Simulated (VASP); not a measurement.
Consider the following.

```
Sn
1.0
    0.00000     3.24450     3.24450
    3.24450     0.00000     3.24450
    3.24450     3.24450     0.00000
Sn
2
Cartesian
  0.00000   0.00000   0.00000
  1.62225   1.62225   1.62225
```

Method: PBE GGA, VASP's PBE PAW potentials (set 64) (plane waves; VASP 6.6.1). Settings: 400 eV cut-off, 6×6×6 Γ-centred mesh, Fermi-Dirac smearing of 0.50 eV, potentials Sn_d.

Q: Give the stress tensor in GPa (positive for a compressed cell).

A: 
```
4.26  0.00  0.00
0.00  4.26  0.00
0.00  0.00  4.26
```
The pressure is its mean diagonal, 4.26 GPa.

The compound is Sn in the diamond structure, grey tin, stable below 13 °C. The cell was not relaxed at this level. The run is one of a series of settings (ISMEAR = -1, SIGMA = 0.5 against the base run), some of them coarse on purpose. VASP warned that the highest band is occupied, so more bands are needed.
